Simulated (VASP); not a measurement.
# How plane-wave cutoff and speed settings change a VASP run on In2Ag, part 2 of 4

A convergence test on In2Ag: the plane-wave cutoff and speed settings. The series runs use PBEsol. The start is a cell from a database of measured crystal structures.

VASP 6.6.1; PBEsol; plane waves and PAW (In_d, Ag).

Still holding for the runs below: The k-mesh is coarse for a metal.

So far. Step 5 (Plane-wave cutoff: ENCUT = 250): Against the run before the energy moves by -31.38 meV an atom and the pressure by +8.95 GPa, after 13 cycles in 18 s.

The database entry behind the starting cell differs from later determinations by our own check (0.1 to 0.3 % short, probably kX units), so it need not match the best structure at ambient conditions.

## 6. Plane-wave cutoff: ENCUT = 290

INCAR reads:

```
SYSTEM = In2Ag
PREC = Accurate
ENCUT = 290
EDIFF = 1E-06
NELM = 100
ISMEAR = -1
SIGMA = 0.05
LREAL = .FALSE.
ALGO = Normal
GGA = PS
NBANDS = 45
LASPH = .TRUE.
LORBIT = 11
LWAVE = .FALSE.
LCHARG = .FALSE.
KPAR = 8
ISIF = 2
```

POSCAR reads:

```
In2Ag
1.0
   -3.4345000000      3.4345000000      2.8020000000
    3.4345000000     -3.4345000000      2.8020000000
    3.4345000000      3.4345000000     -2.8020000000
In Ag
4 2
Direct
    0.6580000000      0.1580000000      0.8160000000
    0.1580000000      0.3420000000      0.5000000000
    0.3420000000      0.8420000000      0.1840000000
    0.8420000000      0.6580000000      0.5000000000
    0.2500000000      0.2500000000      0.0000000000
    0.7500000000      0.7500000000      0.0000000000
```

KPOINTS reads:

```
Automatic mesh
0
Gamma
6 6 6
0 0 0
```

The projector-augmented-wave data sets are In_d and Ag (PBE family, release 64).

Command:

```
$ mpirun -np 8 vasp_std
```

Log:

```text
[... set-up lines as in an earlier step ...]
 entering main loop
       N       E                     dE             d eps       ncg     rms          rms(c)
DAV:   1     0.642321539174E+03    0.64232E+03   -0.24976E+04  2718   0.154E+03
DAV:   2     0.513302392042E+02   -0.59099E+03   -0.57410E+03  2763   0.437E+02
DAV:   3    -0.178338398222E+02   -0.69164E+02   -0.67518E+02  2925   0.175E+02
DAV:   4    -0.202949393574E+02   -0.24611E+01   -0.24515E+01  3140   0.348E+01
[...]
DAV:  11    -0.190164411729E+02    0.44495E-04   -0.26680E-04  3230   0.132E-01    0.228E-02
DAV:  12    -0.190164444126E+02   -0.32397E-05   -0.38984E-05  3360   0.354E-02    0.106E-02
DAV:  13    -0.190164445078E+02   -0.95279E-07   -0.14277E-06  1935   0.664E-03
   1 F= -.19016445E+02 E0= -.19011575E+02  d E =-.973901E-02
```

Wall time 19 s (8 MPI ranks of Intel Xeon Platinum 8375C at 2.90GHz (Ice Lake), shared host); peak memory 1.7 GiB.

Parts of OUTCAR (step 6):

```text
  Total       -0.8770651     -0.8770651     -1.0846498      0.0000000      0.0000000      0.0000000
  in kB      -10.6288743    -10.6288743    -13.1445264      0.0000000      0.0000000      0.0000000
  external PRESSURE =     -11.4674250 kB  Pullay stress =       0.0000000 kB

 POSITION                                       TOTAL-FORCE (eV/Angst)
 -----------------------------------------------------------------------------------
      1.08530      4.51980      0.00000        -0.109795     -0.109795     -0.000000
      2.34920      1.08530      0.00000         0.109795     -0.109795      0.000000
      2.34920     -1.08530      2.80200         0.109795      0.109795      0.000000
      1.08530      2.34920      2.80200        -0.109795      0.109795      0.000000
      0.00000      0.00000      1.40100        -0.000000     -0.000000      0.000000
      0.00000      0.00000      4.20300         0.000000     -0.000000      0.000000
 -----------------------------------------------------------------------------------
    total drift:                                0.000000      0.000000     -0.000000

  FREE ENERGIE OF THE ION-ELECTRON SYSTEM (eV)
  ---------------------------------------------------
  free  energy   TOTEN  =       -19.0164445078 eV

  energy  without entropy=      -19.0067054984  energy(sigma->0) =      -19.01157500

[... 1 part as in an earlier step ...]

[... 2 further parts left out ...]
[key lines of the parts left out:]
E-fermi :   8.2014
```

Against the run before the energy moves by -2.52 meV an atom and the pressure by +0.69 GPa, after 13 cycles in 19 s.

## 7. Plane-wave cutoff: ENCUT = 320

Changes to INCAR since step 6:

```diff
@@ -2,3 +2,3 @@
 PREC = Accurate
-ENCUT = 290
+ENCUT = 320
 EDIFF = 1E-06
```

POSCAR is that of step 6.

KPOINTS is that of step 6.

Command:

```
$ mpirun -np 8 vasp_std
```

Log:

```text
[... set-up lines as in an earlier step ...]
 entering main loop
       N       E                     dE             d eps       ncg     rms          rms(c)
DAV:   1     0.667380963396E+03    0.66738E+03   -0.26577E+04  2700   0.166E+03
DAV:   2     0.564096114820E+02   -0.61097E+03   -0.59392E+03  2740   0.453E+02
DAV:   3    -0.175419391613E+02   -0.73952E+02   -0.72249E+02  2967   0.185E+02
DAV:   4    -0.202823421080E+02   -0.27404E+01   -0.27276E+01  3121   0.375E+01
[...]
DAV:  11    -0.190060748605E+02    0.45720E-04   -0.29668E-04  3227   0.138E-01    0.245E-02
DAV:  12    -0.190060783489E+02   -0.34883E-05   -0.42952E-05  3496   0.376E-02    0.111E-02
DAV:  13    -0.190060783740E+02   -0.25109E-07   -0.14286E-06  1986   0.730E-03
   1 F= -.19006078E+02 E0= -.19001208E+02  d E =-.974099E-02
```

The job ended after 21 s (8 MPI ranks; peak memory 2 GiB; 2.6 min of CPU time).

From OUTCAR (step 7):

```text
  Total       -1.1679044     -1.1679044     -1.3792474      0.0000000     -0.0000000      0.0000000
  in kB      -14.1534635    -14.1534635    -16.7146619      0.0000000     -0.0000000      0.0000000
  external PRESSURE =     -15.0071963 kB  Pullay stress =       0.0000000 kB

 POSITION                                       TOTAL-FORCE (eV/Angst)
 -----------------------------------------------------------------------------------
      1.08530      4.51980      0.00000        -0.109046     -0.109046      0.000000
      2.34920      1.08530      0.00000         0.109046     -0.109046     -0.000000
      2.34920     -1.08530      2.80200         0.109046      0.109046     -0.000000
      1.08530      2.34920      2.80200        -0.109046      0.109046      0.000000
      0.00000      0.00000      1.40100         0.000000      0.000000      0.000000
      0.00000      0.00000      4.20300         0.000000      0.000000      0.000000
 -----------------------------------------------------------------------------------
    total drift:                                0.000000      0.000000     -0.000000

  FREE ENERGIE OF THE ION-ELECTRON SYSTEM (eV)
  ---------------------------------------------------
  free  energy   TOTEN  =       -19.0060783740 eV

  energy  without entropy=      -18.9963373823  energy(sigma->0) =      -19.00120788

[... 1 part as in an earlier step ...]

[... 2 further parts left out ...]
[key lines of the parts left out:]
E-fermi :   8.2013
```

Against the run before the energy moves by +1.73 meV an atom and the pressure by -0.35 GPa, after 13 cycles in 21 s.

## 8. Plane-wave cutoff: ENCUT = 400

Changes to INCAR since step 7:

```diff
@@ -2,3 +2,3 @@
 PREC = Accurate
-ENCUT = 320
+ENCUT = 400
 EDIFF = 1E-06
```

POSCAR is that of step 7.

KPOINTS is that of step 7.

Command:

```
$ mpirun -np 8 vasp_std
```

Log:

```text
[... set-up lines as in an earlier step ...]
 entering main loop
       N       E                     dE             d eps       ncg     rms          rms(c)
DAV:   1     0.726189858271E+03    0.72619E+03   -0.30164E+04  2720   0.190E+03
DAV:   2     0.681004850251E+02   -0.65809E+03   -0.63965E+03  2710   0.503E+02
DAV:   3    -0.167233833222E+02   -0.84824E+02   -0.82577E+02  2903   0.199E+02
DAV:   4    -0.202583080395E+02   -0.35349E+01   -0.35145E+01  3162   0.436E+01
[...]
DAV:  11    -0.189947385406E+02    0.46873E-04   -0.31812E-04  3331   0.143E-01    0.208E-02
DAV:  12    -0.189947423536E+02   -0.38130E-05   -0.45844E-05  3520   0.401E-02    0.112E-02
DAV:  13    -0.189947423974E+02   -0.43799E-07   -0.13394E-06  2043   0.652E-03
   1 F= -.18994742E+02 E0= -.18989870E+02  d E =-.974501E-02
```

The job ended after 33 s (8 MPI ranks; peak memory 2.5 GiB; 4.2 min of CPU time).

Parts of OUTCAR (step 8):

```text
  Total       -0.7288177     -0.7288177     -0.9408773      0.0000000      0.0000000      0.0000000
  in kB       -8.8323104     -8.8323104    -11.4021934      0.0000000      0.0000000      0.0000000
  external PRESSURE =      -9.6889381 kB  Pullay stress =       0.0000000 kB

 POSITION                                       TOTAL-FORCE (eV/Angst)
 -----------------------------------------------------------------------------------
      1.08530      4.51980      0.00000        -0.108761     -0.108761     -0.000000
      2.34920      1.08530      0.00000         0.108761     -0.108761     -0.000000
      2.34920     -1.08530      2.80200         0.108761      0.108761      0.000000
      1.08530      2.34920      2.80200        -0.108761      0.108761      0.000000
      0.00000      0.00000      1.40100        -0.000000     -0.000000      0.000000
      0.00000      0.00000      4.20300        -0.000000     -0.000000      0.000000
 -----------------------------------------------------------------------------------
    total drift:                                0.000000      0.000000     -0.000000

  FREE ENERGIE OF THE ION-ELECTRON SYSTEM (eV)
  ---------------------------------------------------
  free  energy   TOTEN  =       -18.9947423974 eV

  energy  without entropy=      -18.9849973844  energy(sigma->0) =      -18.98986989

[... 1 part as in an earlier step ...]

[... 2 further parts left out ...]
[key lines of the parts left out:]
E-fermi :   8.2012
```

Against the run before the energy moves by +1.89 meV an atom and the pressure by +0.53 GPa, after 13 cycles in 33 s.

## 9. Plane-wave cutoff: ENCUT = 500

Changes to INCAR since step 8:

```diff
@@ -2,3 +2,3 @@
 PREC = Accurate
-ENCUT = 400
+ENCUT = 500
 EDIFF = 1E-06
```

POSCAR is that of step 8.

KPOINTS is that of step 8.

Command:

```
$ mpirun -np 8 vasp_std
```

Log:

```text
[... set-up lines as in an earlier step ...]
 entering main loop
       N       E                     dE             d eps       ncg     rms          rms(c)
DAV:   1     0.785415534647E+03    0.78542E+03   -0.34374E+04  2700   0.220E+03
DAV:   2     0.788868476799E+02   -0.70653E+03   -0.68705E+03  2705   0.555E+02
DAV:   3    -0.159667330262E+02   -0.94854E+02   -0.92211E+02  2875   0.212E+02
DAV:   4    -0.202335105127E+02   -0.42668E+01   -0.42378E+01  3151   0.473E+01
[...]
DAV:  11    -0.189946707429E+02    0.52223E-04   -0.33801E-04  3430   0.146E-01    0.187E-02
DAV:  12    -0.189946749002E+02   -0.41574E-05   -0.47188E-05  3450   0.409E-02    0.111E-02
DAV:  13    -0.189946749259E+02   -0.25691E-07   -0.15917E-06  2097   0.712E-03
   1 F= -.18994675E+02 E0= -.18989803E+02  d E =-.974378E-02
```

Elapsed: 39 s, on 8 MPI ranks; peak memory 2.9 GiB.

OUTCAR, selected parts (step 9):

```text
  Total       -0.6353264     -0.6353264     -0.8471018      0.0000000      0.0000000      0.0000000
  in kB       -7.6993189     -7.6993189    -10.2657577      0.0000000      0.0000000      0.0000000
  external PRESSURE =      -8.5547985 kB  Pullay stress =       0.0000000 kB

 POSITION                                       TOTAL-FORCE (eV/Angst)
 -----------------------------------------------------------------------------------
      1.08530      4.51980      0.00000        -0.108492     -0.108492      0.000000
      2.34920      1.08530      0.00000         0.108492     -0.108492      0.000000
      2.34920     -1.08530      2.80200         0.108492      0.108492     -0.000000
      1.08530      2.34920      2.80200        -0.108492      0.108492      0.000000
      0.00000      0.00000      1.40100        -0.000000     -0.000000      0.000000
      0.00000      0.00000      4.20300        -0.000000     -0.000000      0.000000
 -----------------------------------------------------------------------------------
    total drift:                                0.000000      0.000000      0.000000

  FREE ENERGIE OF THE ION-ELECTRON SYSTEM (eV)
  ---------------------------------------------------
  free  energy   TOTEN  =       -18.9946749259 eV

  energy  without entropy=      -18.9849311469  energy(sigma->0) =      -18.98980304

[... 1 part as in an earlier step ...]

[... 2 further parts left out ...]
[key lines of the parts left out:]
E-fermi :   8.2011
```

Against the run before the energy moves by +0.01 meV an atom and the pressure by +0.11 GPa, after 13 cycles in 39 s.

## 10. The plane-wave cutoff series as a table

This step: convergence of PBEsol results with the cutoff; plane waves and PAW (VASP 6.6.1).

This step runs nothing: it gathers the runs above.

Differences are taken from the run with ENCUT = 500. Results of the series, by row:

| setting | status | energy less the reference (meV/atom) | pressure (GPa) | largest force difference (meV/Å) | SCF cycles | wall time (s) |
| --- | --- | --- | --- | --- | --- | --- |
| ENCUT = 150 | converged | 3542 | -313.8 | 539.8 | 14 | 8.4 |
| ENCUT = 190 | converged | 188.8 | -50.83 | 29.39 | 12 | 12.8 |
| ENCUT = 220 | converged | 30.27 | -10.78 | 4.02 | 13 | 14.4 |
| ENCUT = 250 | converged | -1.109 | -1.835 | 1.488 | 13 | 17.8 |
| ENCUT = 290 | converged | -3.629 | -1.147 | 1.303 | 13 | 18.8 |
| ENCUT = 320 | converged | -1.901 | -1.501 | 0.554 | 13 | 21 |
| ENCUT = 400 | converged | -0.01114 | -0.9689 | 0.269 | 13 | 33 |
| ENCUT = 500 | converged | 0 | -0.8555 | 0 | 13 | 39 |

## 11. Speed settings: KPAR = 1, NCORE = 1

This step: PBEsol; plane waves and PAW (In_d, Ag) (VASP 6.6.1).

KPAR splits the ranks over k-points and NCORE shares a band among ranks; these and NSIM or LPLANE change the time, not the physics, while LREAL, PREC, ALGO and ISYM can move both.

Changes to INCAR since step 9:

```diff
@@ -2,3 +2,3 @@
 PREC = Accurate
-ENCUT = 500
+ENCUT = 400
 EDIFF = 1E-06
@@ -15,3 +15,4 @@
 LCHARG = .FALSE.
-KPAR = 8
+KPAR = 1
+NCORE = 1
 ISIF = 2
```

POSCAR is that of step 9.

KPOINTS is that of step 9.

Command:

```
$ mpirun -np 8 vasp_std
```

Log:

```text
[banner, memory and clock lines left out]
running    8 mpi-ranks, on    1 nodes
 distrk:  each k-point on    8 cores,    1 groups
 distr:  one band on    1 cores,    8 groups

 POSCAR found type information on POSCAR InAg
 POSCAR found :  2 types and       6 ions
 [... a notice as in an earlier step ...]

 [... a notice as in an earlier step ...]

 LDA part: xc-table for (Slater+PW92), standard interpolation
|                                                                             |
|           W    W    AA    RRRRR   N    N  II  N    N   GGGG   !!!           |
|           W    W   A  A   R    R  NN   N  II  NN   N  G    G  !!!           |
|           W    W  A    A  R    R  N N  N  II  N N  N  G       !!!           |
|           W WW W  AAAAAA  RRRRR   N  N N  II  N  N N  G  GGG   !            |
|           WW  WW  A    A  R   R   N   NN  II  N   NN  G    G                |
|           W    W  A    A  R    R  N    N  II  N    N   GGGG   !!!           |
|                                                                             |
|     The number of bands has been changed from the values supplied in        |
|     The orbitals not found in the WAVECAR file will be initialized with     |
|     random numbers, which is usually adequate. For correlated               |
|     calculations, however, you should redo the groundstate calculation.     |
|     I found NBANDS = 45. Now, NBANDS = 48.                                  |
|                                                                             |

 POSCAR, INCAR and KPOINTS ok, starting setup
 FFT: planning ... GRIDC
 FFT: planning ... GRID_SOFT
 FFT: planning ... GRID
 WAVECAR not read
 entering main loop
       N       E                     dE             d eps       ncg     rms          rms(c)
DAV:   1     0.730514701594E+03    0.73051E+03   -0.29520E+04  2928   0.179E+03
DAV:   2     0.712046417776E+02   -0.65931E+03   -0.63328E+03  2888   0.489E+02
DAV:   3    -0.167019604346E+02   -0.87907E+02   -0.85958E+02  3224   0.191E+02
DAV:   4    -0.202414513118E+02   -0.35395E+01   -0.35315E+01  3368   0.419E+01
DAV:   5    -0.203834998335E+02   -0.14205E+00   -0.14204E+00  4376   0.695E+00    0.100E+01
DAV:   6    -0.191213522013E+02    0.12621E+01   -0.65636E+00  3136   0.174E+01    0.682E+00
DAV:   7    -0.190258526088E+02    0.95500E-01   -0.46656E-01  3528   0.561E+00    0.352E+00
DAV:   8    -0.189991319391E+02    0.26721E-01   -0.10161E-01  3888   0.276E+00    0.517E-01
DAV:   9    -0.189948947196E+02    0.42372E-02   -0.23154E-02  3544   0.139E+00    0.393E-01
DAV:  10    -0.189947840226E+02    0.11070E-03   -0.22365E-03  3528   0.392E-01    0.137E-01
DAV:  11    -0.189947375445E+02    0.46478E-04   -0.30526E-04  3688   0.121E-01    0.430E-02
DAV:  12    -0.189947424019E+02   -0.48573E-05   -0.49575E-05  3480   0.327E-02    0.135E-02
DAV:  13    -0.189947424208E+02   -0.18992E-07   -0.15285E-06  2288   0.664E-03
   1 F= -.18994742E+02 E0= -.18989870E+02  d E =-.974529E-02
```

It took 30 s on 8 MPI ranks; peak memory 1.2 GiB.

OUTCAR, selected parts (step 11):

```text
   k-points           NKPTS =     30   k-points in BZ     NKDIM =     30   number of bands    NBANDS=     48

   ENCUT  =  400.0 eV  29.40 Ry    5.42 a.u.   9.14  9.14  9.14*2*pi/ulx,y,z

   NELECT =      74.0000    total number of electrons

 E-fermi :   8.2012

 k-point     1 :       0.0000    0.0000    0.0000
  band No.  band energies     occupation
    ...
     35       6.8782      2.00000
     36       7.2769      2.00000
     37       7.5842      1.99999
     38       7.5842      1.99999
     39       7.7961      1.99939
     40       8.4190      0.02534
     41       8.4190      0.02534
     42       9.0978      0.00000
     43      10.5500      0.00000
     44      13.3519      0.00000
    ...

  Total       -0.7216735     -0.7216735     -0.9343520      0.0000000      0.0000000      0.0000000
  in kB       -8.7457324     -8.7457324    -11.3231150      0.0000000      0.0000000      0.0000000
  external PRESSURE =      -9.6048600 kB  Pullay stress =       0.0000000 kB

 POSITION                                       TOTAL-FORCE (eV/Angst)
 -----------------------------------------------------------------------------------
      1.08530      4.51980      0.00000        -0.108756     -0.108756      0.000000
      2.34920      1.08530      0.00000         0.108756     -0.108756     -0.000000
      2.34920     -1.08530      2.80200         0.108756      0.108756      0.000000
      1.08530      2.34920      2.80200        -0.108756      0.108756      0.000000
      0.00000      0.00000      1.40100        -0.000000     -0.000000      0.000000
      0.00000      0.00000      4.20300        -0.000000     -0.000000      0.000000
 -----------------------------------------------------------------------------------
    total drift:                                0.000000      0.000000     -0.000000

  FREE ENERGIE OF THE ION-ELECTRON SYSTEM (eV)
  ---------------------------------------------------
  free  energy   TOTEN  =       -18.9947424208 eV

  energy  without entropy=      -18.9849971320  energy(sigma->0) =      -18.98986978

[... 6 parts as in an earlier step ...]

[... 9 further parts left out ...]
```

Numbers from this step:

* bands: 48
* pressure: -0.9605 GPa

The series starts at -3.1650 eV an atom and -0.96 GPa, after 13 cycles in 30 s.

## 12. Speed settings: KPAR = 1, NCORE = 2

Changes to INCAR since step 11:

```diff
@@ -16,3 +16,3 @@
 KPAR = 1
-NCORE = 1
+NCORE = 2
 ISIF = 2
```

POSCAR is that of step 11.

KPOINTS is that of step 11.

Command:

```
$ mpirun -np 8 vasp_std
```

Log:

```text
[banner, memory and clock lines left out]
running    8 mpi-ranks, on    1 nodes
[...]
[... a notice as in an earlier step ...]

 LDA part: xc-table for (Slater+PW92), standard interpolation
 [... a notice as in an earlier step ...]

 POSCAR, INCAR and KPOINTS ok, starting setup
[...]
entering main loop
       N       E                     dE             d eps       ncg     rms          rms(c)
[... 1 cycle as in an earlier step ...]
DAV:   2     0.712046417778E+02   -0.65931E+03   -0.63328E+03  2888   0.489E+02
DAV:   3    -0.167019604339E+02   -0.87907E+02   -0.85958E+02  3224   0.191E+02
DAV:   4    -0.202414513106E+02   -0.35395E+01   -0.35315E+01  3368   0.419E+01
DAV:   5    -0.203834998328E+02   -0.14205E+00   -0.14204E+00  4376   0.695E+00    0.100E+01
[...]
DAV:  11    -0.189947375441E+02    0.46478E-04   -0.30526E-04  3688   0.121E-01    0.430E-02
DAV:  12    -0.189947424018E+02   -0.48577E-05   -0.49575E-05  3480   0.327E-02    0.135E-02
DAV:  13    -0.189947424206E+02   -0.18861E-07   -0.15285E-06  2288   0.664E-03
   1 F= -.18994742E+02 E0= -.18989870E+02  d E =-.974529E-02
```

The job ended after 26 s (8 MPI ranks; peak memory 1.1 GiB).

From OUTCAR (step 12):

```text
  Total       -0.7216735     -0.7216735     -0.9343519      0.0000000      0.0000000      0.0000000
  in kB       -8.7457325     -8.7457325    -11.3231149      0.0000000      0.0000000      0.0000000
  external PRESSURE =      -9.6048599 kB  Pullay stress =       0.0000000 kB

 POSITION                                       TOTAL-FORCE (eV/Angst)
 -----------------------------------------------------------------------------------
      1.08530      4.51980      0.00000        -0.108756     -0.108756      0.000000
      2.34920      1.08530      0.00000         0.108756     -0.108756      0.000000
      2.34920     -1.08530      2.80200         0.108756      0.108756     -0.000000
      1.08530      2.34920      2.80200        -0.108756      0.108756      0.000000
      0.00000      0.00000      1.40100        -0.000000      0.000000     -0.000000
      0.00000      0.00000      4.20300        -0.000000      0.000000     -0.000000
 -----------------------------------------------------------------------------------
    total drift:                                0.000000      0.000000     -0.000000

  FREE ENERGIE OF THE ION-ELECTRON SYSTEM (eV)
  ---------------------------------------------------
  free  energy   TOTEN  =       -18.9947424206 eV

  energy  without entropy=      -18.9849971318  energy(sigma->0) =      -18.98986978

[... 2 parts as in an earlier step ...]

[... 1 further part left out ...]
[key lines of the parts left out:]
E-fermi :   8.2012
```

Against the first of the series the energy stays within 0.01 meV an atom and the pressure within 0.01 GPa, after 13 cycles in 26 s.

[end of part 2 of 4]

[Lines on the potential files, build, host, timing and source positions are cut from VASP's logs without a mark.]

[Logs are printed without paths, hosts, clocks, repeated set-up lines and the standing remarks that a program may print on its own settings, such as how far it seeks lower states.]

[Hosts, paths, dates, database ids (printed as entryN), source tags and the programs' standing remarks are cut or masked in the printed files.]

[A measured line is paired with the nearest computed mode of its activity, which favours agreement.]

[In band tables of VASP the shares of atoms and orbitals are scaled to a sum of 1 inside the atoms' spheres.]
